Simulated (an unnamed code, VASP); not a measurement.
# Te2W: VASP beside the unnamed code

One calculation is typed for both programs; each brings its own data sets. How far apart do they land? Of the first pair: The structure shown is the end of the unnamed-code relaxation below.

Method: plane waves, with VASP 6.6.1 beside it; PBEsol, in the unnamed code.

### Step 1. Starting point

The cell holds 3 atoms: 1 W and 2 Te. Cell: a = 3.495 Å, b = 3.495 Å, c = 31.000 Å, α = 90.0°, β = 90.0°, γ = 120.0°. Vacuum lies along c.

Structure file:

```cif
data_structure
_symmetry_space_group_name_H-M 'P 1'
_symmetry_Int_Tables_number 1
_cell_length_a 3.4953
_cell_length_b 3.4953
_cell_length_c 31.0000
_cell_angle_alpha 90.000
_cell_angle_beta 90.000
_cell_angle_gamma 120.000
_cell_volume 327.98
loop_
_atom_site_label
_atom_site_type_symbol
_atom_site_fract_x
_atom_site_fract_y
_atom_site_fract_z
_atom_site_occupancy
W1 W 0.33333 0.66667 0.32258 1
Te2 Te 0.66667 0.33333 0.38099 1
Te3 Te 0.66667 0.33333 0.26417 1
```

### Step 2. The unnamed code: relaxation, PBEsol

The unnamed code runs on its PAW soft_1 files.

This run makes the geometry at which the two programs are then compared.

Input file input.yaml:

```yaml
crystal:
  lattice:
    - [3.4953824716, 0.0, 0.0]
    - [-1.7476912358, 3.0270900164, 0.0]
    - [0.0, 0.0, 31.0]
  atoms:
    - { symbol: W, position: [0.3333333333, 0.6666666667, 0.3225806452] }
    - { symbol: Te, position: [0.6666666667, 0.3333333333, 0.3809922086] }
    - { symbol: Te, position: [0.6666666667, 0.3333333333, 0.2641690817] }
  periodic: [true, true, false]
kpoints:
  mp_grid: { grid: [9, 9, 1] }
hamiltonian:
  xc: pbesol
  pseudopotentials: { kind: paw, paw: { folder: soft_1 }, xc_functional: pbe }
scf:
  occupations: { method: fixed }
output:
  forces: true
  stress: true
  eigenvalues: true
  write_density: true
  write_potential: true
  elf: true
  volumetric_format: npy
relax:
  adjacent_minimum: "off"
  f_tol: 0.001
  max_steps: 60
  cell: { stress_2d_tol: 0.002 }
```

Run with:

```
dft run input.yaml --threads 4 --pin off --max-ram 16384MiB --backend cpu --events-out ev --progress --plain --runs-dir out
```

Numbers of over 12 decimals in the logs are rounded to 6 here.

What it wrote:

```text
Engine: dft, aarch64-unknown-linux-gnu
Pseudopotentials: kind: paw
Pseudopotential: W, paw, valence charge 14, recommended cutoff 420 eV (normal), soft_1/W.paw
Pseudopotential: Te, paw, valence charge 16, recommended cutoff 420 eV (normal), soft_1/Te.paw
Functional definition: PBEsol
  exchange = pbesol_x
  correlation = pbesol_c
Crystal: 3 atoms, lattice volume = 328.006 Å³
Basis set: ecut = 420 eV, 6373 PW (Γ), exchange–correlation on 48×48×432 points (8 copies of the dense FFT grid, shifted against one another)
Bands: 28, of which v1, the nominal top of the filled ones, is band 23 counted from 1 (22 counted from 0)
Symmetry: 12 space group operations
Space group: P-6m2 (ITA 187), of the structure as read, at distance tolerance 6.9e-5 Å
k-points: 12 of 81 (time reversal used)
Non-local potential: W, projectors of the file, l = 0: 3, l = 1: 2, l = 2: 2, l = 3: 1
Non-local potential: Te, projectors of the file, l = 0: 2, l = 1: 2, l = 2: 2, l = 3: 1
PAW form: soft (Blöchl's): semilocal exchange-correlation on the pseudo side does not see the compensation charge
PAW frozen core: W, regenerated for the run's functional, and the local potential with it (the file was generated under x = pbe(κ = 0.804, μ = 0.219515), c = pbe(β = 0.066725))
PAW frozen core: Te, regenerated for the run's functional, and the local potential with it (the file was generated under x = pbe(κ = 0.804, μ = 0.219515), c = pbe(β = 0.066725))
PAW one-centre angular grid: W, 590 points (default); XC on 64 Gauss nodes
PAW one-centre angular grid: Te, 590 points (default); XC on 64 Gauss nodes
Initial density: superposition of atomic densities (neutral atoms: chi_scale 0, normalization atom)
Initial wavefunctions: pseudopotential atomic-orbital guess
Functional: x = pbesol(κ = 0.804, μ = 0.123457), c = pbesol(β = 0.046)
SCF iter   1: F=—  HF=-24061.469353 eV  |F-HF|=—  |Δ(HF+E_count)|=         —  Δρ=1.45e-2  dr2=2.77e0  ethr=3.10e-3  ⟨swp⟩=7.2  Hψ=1735  notcnv=0  defer=33
preconditioner: auto → Resta (q_TF=auto, 1.967 Å⁻¹)  ε∞=2.2  [insulator: Δε(μ)=0.961 eV  Ē_g=7.808 eV  n_scr=18 (ndim 8)  ℏωp=8.7 eV  f_vac=0.744  ε∞_Penn≈2.2  vacuum switching on, ρ_ref=4.4e-3 e/Å³]
SCF iter   2: F=—  HF=-24061.275762 eV  |F-HF|=—  |Δ(HF+E_count)|=   1.94e-1  Δρ=1.48e-2  dr2=2.13e0  ethr=3.10e-3  ⟨swp⟩=4.7  Hψ=839  notcnv=0  defer=30
SCF iter   3: F=—  HF=-24061.003799 eV  |F-HF|=—  |Δ(HF+E_count)|=   2.72e-1  Δρ=5.41e-3  dr2=1.75e-1  ethr=3.10e-3  ⟨swp⟩=3.8  Hψ=569  notcnv=0  defer=34
SCF iter   4: F=—  HF=-24060.970552 eV  |F-HF|=—  |Δ(HF+E_count)|=   3.32e-2  Δρ=1.54e-3  dr2=5.47e-3  ethr=3.80e-4  ⟨swp⟩=3.2  Hψ=647  notcnv=0  defer=36
SCF iter   5: F=—  HF=-24060.970377 eV  |F-HF|=—  |Δ(HF+E_count)|=   1.76e-4  Δρ=4.57e-4  dr2=4.35e-4  ethr=1.19e-5  ⟨swp⟩=3.5  Hψ=712  notcnv=0  defer=36
SCF iter   6: F=—  HF=-24060.970491 eV  |F-HF|=—  |Δ(HF+E_count)|=   1.14e-4  Δρ=7.19e-5  dr2=3.50e-5  ethr=9.46e-7  ⟨swp⟩=4.1  Hψ=817  notcnv=0  defer=36
SCF iter   7: F=—  HF=-24060.970576 eV  |F-HF|=—  |Δ(HF+E_count)|=   8.50e-5  Δρ=2.34e-5  dr2=2.98e-6  ethr=7.60e-8  ⟨swp⟩=3.8  Hψ=770  notcnv=0  defer=36
SCF iter   8: F=—  HF=-24060.970579 eV  |F-HF|=—  |Δ(HF+E_count)|=   3.23e-6  Δρ=9.57e-6  dr2=1.09e-6  ethr=6.48e-9  ⟨swp⟩=3.1  Hψ=678  notcnv=0  defer=36
iter 9 did not close the SCF: its close was put off until two iterations running show no level that it waits for move by more than its bar (scf_convergence_deferred on its scf_iter line)
SCF iter   9: F=-24060.970579 eV  HF=-24060.970579 eV  |F-HF|=2.99e-9  |Δ(HF+E_count)|=   7.32e-8  Δρ=1.14e-6  dr2=1.34e-8  ethr=2.17e-10  ⟨swp⟩=30.0  Hψ=4712  notcnv=0
SCF iter  10: F=-24060.970579 eV  HF=-24060.970579 eV  |F-HF|=1.49e-10  |Δ(HF+E_count)|=   5.98e-9  Δρ=2.33e-7  dr2=3.19e-10  ethr=2.90e-11  ⟨swp⟩=10.2  Hψ=2408  notcnv=0
SCF 1 converged in 10 iterations: F = -24060.970579 eV  dr2 = 3.19e-10
  greatest PAW one-centre occupation: 0.999 electrons in one spin orbital (limit 2), on the W atom at site 0 (counted from 0), in its partial waves of l = 0
relax step   1: F+E_penalty+E_count = -24060.97057916 eV  Δ(F+E_penalty+E_count) = +0.000e0 eV  max|allowed force component| = 2.634e-4 eV/Å  Δτ_max = 0.0000 Å  P = -0.003 N/m  Ω = 328.006 Å³  fix = [c, alpha, beta]  reactions: c -0.000 N/m  (10 SCF iters, dr2 threshold 1.00e-7 eV, accepted)
[...]
relax step   3: F+E_penalty+E_count = -24060.97058072 eV  Δ(F+E_penalty+E_count) = +5.292e-7 eV  max|allowed force component| = 9.811e-6 eV/Å  Δτ_max = 0.0001 Å  P = +0.000 N/m  Ω = 327.983 Å³  energy of the carried Pulay correction = +1.466e-6 eV  fix = [c, alpha, beta]  reactions: c +0.000 N/m  (5 SCF iters, dr2 threshold 6.84e-11 eV, accepted)
[...]
relax step   4: F+E_penalty+E_count = -24060.97057861 eV  Δ(F+E_penalty+E_count) = +2.107e-6 eV  max|allowed force component| = 9.139e-6 eV/Å  Δτ_max = 0.0000 Å  P = +0.000 N/m  Ω = 327.983 Å³  fix = [c, alpha, beta]  reactions: c +0.000 N/m  stress off target by 4.09e-5 N/m on what of the cell is left free  SCF on the basis re-selected at this cell (its energy is not comparable with the rows above)  (10 SCF iters)
basis re-selected at this cell: Δ(F+E_penalty+E_count) = +2.107e-6 eV, ΔP = -0.000 N/m vs the last step (what re-selecting the basis moved, of the pressure what is left beyond the Pulay correction that the steps carried, after the strain that the cell walked since its last selection, with what the two solves' SCF thresholds leave and, on support functions, any second-order correction that the steps lacked; it is no m [...]
WARN: The output density's exchange-correlation potential varies sharply where the density is thin. Do not read a vacuum level from v_tot or v_xc, or from such a field of the output density. On a cell that repeats whose density bears no net charge and no dipole along the vacuum's axis use v_es (v_loc + v_h of the components); under efield.dipole_correction with no amplitude use v_es + v_field, which holds any externa [...]
SCF converged after 10 iterations
Free energy (F): -24060.970579 eV
Harris-Foulkes:  -24060.970579 eV  (|F-HF|=7.28e-12)
Internal energy: -24060.970579 eV  (E = F + TS)
E sigma→0 (E₀):  -24060.970579 eV
Fermi energy:    -4.746128 eV
--- Per-component energies (eV) ---
  E_band       = -1407.318270
  E_kinetic    = 769.811108
  E_local      = -110677.382709  (includes V_loc(G=0)·N_el)
  E_nonlocal   = 115.837806
  E_hartree    = 54890.080836
  E_xc         = -509.257221
  E_vxc        = -435.449371  (∫ρ·V_xc dr)
  E_paw        = -17640.504828  (= ΣΔE_a)
  E_vpaw       = -960.297087  (= ΣTr[D̂ρ^β])
  E_aug_tail   = 0.000315  (compensation charges beyond the density's cutoff)
  E_ewald      = 48989.472635
  E_core_change = 0.971480  (= ΣΔE_core)
  E_smearing   = -0.000000  (= −TS)
  E_closure    = -0.000000  (closes the sum)
  Σ components = -24060.970579   (vs F -24060.970579, Δ=0.00e0)
--- Forces (eV/Å), atoms counted from 1 ---
  atom   1  W      0.00000000    -0.00000000     0.00000000
  atom   2  Te    -0.00000000     0.00000000     0.00000914
  atom   3  Te     0.00000000     0.00000000    -0.00000914
  max |Σ_I F_I| component: 1.50e-16 eV/Å
--- 2D stress c σ (N/m, compression-positive) ---
        0.000041      -0.000000      -0.000000
        0.000000       0.000041       0.000000
       -0.000000       0.000000       0.000000
  P = ½ c Tr σ = 0.0000 N/m
--- Band table (eV; the first three rows and the last of 12) ---
  k-point 0: bands = [... 19 lower, -6.5362, -5.5870, -5.5870, -5.3713, -1.4818 (-1.4818°), -1.4818 (-1.4818°), -1.1913, -1.1913, ... 1 higher]
  k-point 1: bands = [... 19 lower, -6.3796, -5.8465, -5.6206, -5.3823, -2.1388, -2.0548, -1.5550 (-1.5550°), -1.2827, ... 1 higher]
  k-point 2: bands = [... 19 lower, -6.3901, -6.0461, -5.9659, -5.6049, -3.0571, -2.3164, -2.2323, -0.9367, ... 1 higher]
  k-point 11: bands = [... 19 lower, -8.0512, -7.9531, -6.6768, -4.7461, -3.5400, -2.7039, -1.7430, -0.5105, ... 1 higher]
  ° read free of the cell's end (the report's vacuum.weakly_bound_levels)
--- Relaxed structure (3 steps of the walk, 3 accepted, 1 SCFs on fresh bases) ---
  F+E_penalty+E_count = -24060.97057861 eV   max|allowed force component| = 9.139e-6 eV/Å   (the final SCF, on the basis selected at the relaxed cell)
  cell:  # Å, volume = 327.9833 Å³
    - [3.495262, 0, 0]
    - [-1.747631, 3.026985, 0]
    - [0, 0, 31.0]
  atoms:
    - { symbol: W, position: [0.333333, 0.666667, 0.322581] }
    - { symbol: Te, position: [0.666667, 0.333333, 0.380994] }
    - { symbol: Te, position: [0.666667, 0.333333, 0.264167] }
```

The job ended after 15 s (4 threads of Arm Neoverse V2, shared host; peak memory 0.62 GiB).

The column dr2 measures how far the density is from self-consistency, as an energy; F and HF (Harris–Foulkes) agree once it is small.

### Step 3. VASP: single point, PBEsol, relaxed cell, pair 1

The same cell, functional and mesh now go to VASP, with its own data sets.

Lines of VASP's logs that name or quote its potential files are left out.

Input file INCAR:

```
SYSTEM = Te2W
PREC = Accurate
ENCUT = 520
EDIFF = 1E-06
NELM = 120
ISMEAR = 0
SIGMA = 0.01
LREAL = .FALSE.
ALGO = Normal
GGA = PS
NBANDS = 15
LASPH = .TRUE.
LORBIT = 11
LWAVE = .FALSE.
LCHARG = .FALSE.
ISIF = 2
LDIPOL = .TRUE.
IDIPOL = 3
DIPOL = 0.5 0.5 0.323
LVHAR = .TRUE.
GGA_COMPAT = .FALSE.
EFERMI = MIDGAP
NELMDL = -8
KPAR = 2
```

Input file POSCAR:

```
Te2W
1.0
    3.4952615932      0.0000000000      0.0000000000
   -1.7476307966      3.0269853326      0.0000000000
    0.0000000000      0.0000000000     31.0000000000
W Te
1 2
Direct
    0.3333333333      0.6666666667      0.3225806452
    0.6666666667      0.3333333333      0.3809943546
    0.6666666667      0.3333333333      0.2641669358
```

Input file KPOINTS:

```
Automatic mesh
0
Gamma
9 9 1
0 0 0
```

PAW data sets: W and Te (PBE family, release 64).

Run with:

```
mpirun -np 2 vasp_std
```

What it wrote:

```text
[banner, memory and clock lines left out]
running    2 mpi-ranks, on    1 nodes
 distrk:  each k-point on    1 cores,    2 groups
 distr:  one band on    1 cores,    1 groups

 POSCAR found type information on POSCAR W Te
 POSCAR found :  2 types and       3 ions
|                                                                             |
|               ----> ADVICE to this user running VASP <----                  |
|                                                                             |
|     You enforced a specific xc type in the INCAR file but a different       |
|     [... a line on the potential file left out ...]
|     I HOPE YOU KNOW WHAT YOU ARE DOING!                                     |
|                                                                             |

 LDA part: xc-table for (Slater+PW92), standard interpolation
 POSCAR, INCAR and KPOINTS ok, starting setup
 FFT: planning ... GRIDC
 FFT: planning ... GRID_SOFT
 FFT: planning ... GRID
 WAVECAR not read
 entering main loop
       N       E                     dE             d eps       ncg     rms          rms(c)
DAV:   1     0.117678903674E+03    0.11768E+03   -0.52039E+03   360   0.813E+02
DAV:   2    -0.828295210123E+01   -0.12596E+03   -0.11762E+03   631   0.138E+02
DAV:   3    -0.214858615548E+02   -0.13203E+02   -0.13027E+02   500   0.551E+01
DAV:   4    -0.218627441689E+02   -0.37688E+00   -0.37482E+00   503   0.123E+01
DAV:   5    -0.218739954502E+02   -0.11251E-01   -0.11248E-01   567   0.206E+00
DAV:   6    -0.218741159175E+02   -0.12047E-03   -0.12047E-03   505   0.191E-01
DAV:   7    -0.218741193189E+02   -0.34014E-05   -0.34014E-05   566   0.302E-02
DAV:   8    -0.218741193886E+02   -0.69702E-07   -0.69540E-07   438   0.333E-03    0.205E+01
DAV:   9    -0.213132022661E+02    0.56092E+00   -0.15388E+00   500   0.740E+00    0.935E+00
DAV:  10    -0.212017145063E+02    0.11149E+00   -0.11293E+00   451   0.686E+00    0.402E+00
DAV:  11    -0.210974368601E+02    0.10428E+00   -0.21065E-01   451   0.347E+00    0.938E-01
DAV:  12    -0.210953163273E+02    0.21205E-02   -0.57641E-02   472   0.138E+00    0.444E-01
DAV:  13    -0.210938845028E+02    0.14318E-02   -0.43398E-03   458   0.461E-01    0.195E-01
DAV:  14    -0.210936190799E+02    0.26542E-03   -0.10700E-03   451   0.188E-01    0.116E-01
DAV:  15    -0.210937188551E+02   -0.99775E-04   -0.33324E-04   458   0.115E-01    0.763E-02
DAV:  16    -0.210938118517E+02   -0.92997E-04   -0.24487E-04   430   0.758E-02    0.196E-02
DAV:  17    -0.210939335131E+02   -0.12166E-03   -0.54578E-05   416   0.339E-02    0.138E-02
DAV:  18    -0.210941520934E+02   -0.21858E-03   -0.24952E-05   367   0.264E-02    0.154E-02
DAV:  19    -0.210942729835E+02   -0.12089E-03   -0.79003E-06   409   0.155E-02    0.843E-03
DAV:  20    -0.210943397801E+02   -0.66797E-04   -0.29609E-06   413   0.732E-03    0.247E-03
DAV:  21    -0.210943552333E+02   -0.15453E-04   -0.52338E-07   356   0.373E-03    0.281E-03
DAV:  22    -0.210943649601E+02   -0.97268E-05   -0.36131E-07   344   0.241E-03    0.312E-03
DAV:  23    -0.210943659218E+02   -0.96161E-06   -0.22023E-08   362   0.824E-04
   1 F= -.21094366E+02 E0= -.21094366E+02  d E =0.000000E+00
```

OUTCAR, selected parts (step 3):

```text
ion  position               nearest neighbor table
   1  0.333  0.667  0.323-   2 2.71   3 2.71   2 2.71   3 2.71   2 2.71   3 2.71
   2  0.667  0.333  0.381-   1 2.71   1 2.71   1 2.71   3 3.62
   3  0.667  0.333  0.264-   1 2.71   1 2.71   1 2.71   2 3.62

  LATTYP: Found a hexagonal cell.
 ALAT       =     3.4952615932
 C/A-ratio  =     8.8691501833

 Subroutine GETGRP returns: Found 12 space group operations
 (whereof  6 operations were pure point group operations)

The static configuration has the point symmetry C_3v.
 The point group associated with its full space group is D_3h.

 Found     12 irreducible k-points:

   k-points           NKPTS =     12   k-points in BZ     NKDIM =     12   number of bands    NBANDS=     15

   dimension x,y,z NGX =    28 NGY =   28 NGZ =  240
   dimension x,y,z NGXF=    56 NGYF=   56 NGZF=  480

   ENCUT  =  520.0 eV  38.22 Ry    6.18 a.u.   6.50  6.50 57.64*2*pi/ulx,y,z

   NELECT =      18.0000    total number of electrons

 k-points in reciprocal lattice and weights: Automatic mesh
   0.00000000  0.00000000  0.00000000       0.012
   0.11111111  0.00000000  0.00000000       0.074
   0.22222222 -0.00000000  0.00000000       0.074
   0.33333333  0.00000000  0.00000000       0.074
   0.44444444 -0.00000000  0.00000000       0.074
   0.11111111  0.11111111  0.00000000       0.074
   0.22222222  0.11111111  0.00000000       0.148
   0.33333333  0.11111111  0.00000000       0.148
   0.44444444  0.11111111  0.00000000       0.074
   0.22222222  0.22222222  0.00000000       0.074
   0.33333333  0.22222222  0.00000000       0.148
   0.33333333  0.33333333  0.00000000       0.025

 dipolmoment           0.000000      0.000000     -0.000002 electrons x Angstroem

 average (electrostatic) potential at core
       1 -47.2694       2 -96.0114       3 -96.0114

 E-fermi :  -1.4723

 k-point     1 :       0.0000    0.0000    0.0000
  band No.  band energies     occupation
    ...
      5      -3.8644      2.00000
      6      -3.8644      2.00000
      7      -2.9155      2.00000
      8      -2.9155      2.00000
      9      -2.6975      2.00000
     10       1.2161      0.00000
     11       1.2161      0.00000
     12       1.5036      0.00000
     13       1.5036      0.00000
     14       1.9881      0.00000
    ...

 k-point     2 :       0.1111    0.0000    0.0000
  band No.  band energies     occupation
    ...
      5      -4.3336      2.00000
      6      -3.7074      2.00000
      7      -3.1734      2.00000
      8      -2.9406      2.00000
      9      -2.7085      2.00000
     10       0.5502      0.00000
     11       0.6330      0.00000
     12       1.1368      0.00000
     13       1.4104      0.00000
     14       2.3148      0.00000
    ...

 k-point     3 :       0.2222   -0.0000    0.0000
  band No.  band energies     occupation
    ...
      5      -5.0535      2.00000
      6      -3.7151      2.00000
      7      -3.3538      2.00000
      8      -3.2918      2.00000
      9      -2.9303      2.00000
     10      -0.3774      0.00000
     11       0.3567      0.00000
     12       0.4520      0.00000
     13       1.7474      0.00000
     14       2.7933      0.00000
    ...

  Total       -0.1542673     -0.1542673     -0.1668460      0.0000000      0.0000000      0.0000000
  in kB       -0.7535857     -0.7535857     -0.8150318      0.0000000      0.0000000      0.0000000
  external PRESSURE =      -0.7740678 kB  Pullay stress =       0.0000000 kB

  energy-cutoff  :      520.00
  volume of cell :      327.98
      direct lattice vectors                 reciprocal lattice vectors
     3.495261593  0.000000000  0.000000000     0.286101619  0.165180847  0.000000000
    -1.747630797  3.026985333  0.000000000     0.000000000  0.330361693  0.000000000
     0.000000000  0.000000000 31.000000000     0.000000000  0.000000000  0.032258065

 POSITION                                       TOTAL-FORCE (eV/Angst)
 -----------------------------------------------------------------------------------
     -0.00000      2.01799     10.00000        -0.000000      0.000000      0.000000
      1.74763      1.00900     11.81082        -0.000000      0.000000     -0.043110
      1.74763      1.00900      8.18918         0.000000     -0.000000      0.043110
 -----------------------------------------------------------------------------------
    total drift:                                0.000000     -0.000000     -0.000027

  FREE ENERGIE OF THE ION-ELECTRON SYSTEM (eV)
  ---------------------------------------------------
  free  energy   TOTEN  =       -21.0943659218 eV

  energy  without entropy=      -21.0943659218  energy(sigma->0) =      -21.09436592

 vacuum level on the upper side and lower side of the slab         2.690         2.690

 total charge
# of ion       s       p       d       tot
------------------------------------------
    1        0.512   0.533   4.199   5.244
    2        1.381   2.001   0.069   3.451
    3        1.381   2.001   0.069   3.451
--------------------------------------------------
tot          3.274   4.535   4.338  12.147

[... 3 further parts left out ...]
```

This run has no spin polarisation, so a moment on W, if there is one, isn't seen.

### Step 4. Side by side

Known differences besides the potentials themselves: fixed occupations in the unnamed code, narrow Gaussian smearing in VASP; the unnamed code cuts the interaction across the vacuum, VASP repeats the sheet with a dipole correction (LDIPOL); the data sets hold 46 valence electrons in the unnamed code (on its PAW soft_1 files) and 18 in VASP; the cutoff is 420 eV in the unnamed code and 520 eV in VASP; the unnamed code makes its cores anew for this functional, VASP keeps those of its PBE data sets. Total energies have different zeros and are not compared.

The two programs side by side:

```tsv
quantity	unnamed code	VASP	difference
gap on the k mesh (eV)	1.206	1.196	+0.010
```

Forces (eV/Å; atoms numbered as in POSCAR):

```tsv
atom	unnamed code x, y, z	VASP x, y, z
W1	0.000, 0.000, 0.000	0.000, 0.000, 0.000
Te2	0.000, 0.000, 0.000	0.000, 0.000, -0.043
Te3	0.000, 0.000, 0.000	0.000, 0.000, 0.043
```

The forces differ by 20 meV/Å r.m.s., where the r.m.s. force is 0.000 eV/Å in the unnamed code and 0.020 eV/Å in VASP: the atoms lie near their places of rest in the unnamed code, so a percentage would say little (all taken over all components). A gap on the mesh is an upper bound, since the band edges may lie between its points; neither run holds spin-orbit coupling, which can move the band edges of a compound of W. Where the cell holds vacuum, a pressure given here is an average over it and none of the material.

[end of part 1 of 2]

[Lines on the potential files, build, host, timing and source positions are cut from VASP's logs without a mark.]

[Logs are printed without paths, hosts, clocks, repeated set-up lines and the standing remarks that a program may print on its own settings, such as how far it seeks lower states.]

[Hosts, paths, dates, database ids (printed as entryN), source tags and the programs' standing remarks are cut or masked in the printed files.]

[VASP runs that did not converge can be left out without a line of their own.]
